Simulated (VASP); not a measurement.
The cell holds one PbI2 (1T layered) monolayer, with vacuum along c. Ionisation potential and electron affinity count from the cell's own band edges, surface states included.

Consider the following.

```yaml
crystal:
  lattice:
    - [4.45080, 0.00000, 0.00000]
    - [-2.22540, 3.85451, 0.00000]
    - [0.00000, 0.00000, 19.41546]
  atoms:
    - { symbol: I, position: [0.66667, 0.33333, 0.40381] }
    - { symbol: I, position: [0.33333, 0.66667, 0.59619] }
    - { symbol: Pb, position: [0.00000, 0.00000, 0.50000] }
```

Level of theory: LDA (Ceperley-Alder, Perdew-Zunger), VASP's LDA PAW potentials (set 64) (plane waves; VASP), without spin-orbit coupling, which would lower the Pb 6p conduction band edge markedly. Run with 400 eV cut-off, 12×12×1 Γ-centred mesh, Gaussian smearing of 0.050 eV, potentials I Pb_d.

Question: Predict its energy to cut it from the bulk, per area, ionisation potential, electron affinity.

Answer: 
| Quantity | Value |
|---|---|
| energy to cut it from the bulk, per area | about 8 meV/Å² |
| ionisation potential | 6.39 eV |
| electron affinity | 4.00 eV |

The cell is a sheet with vacuum, built from PbI2 (1T layered).
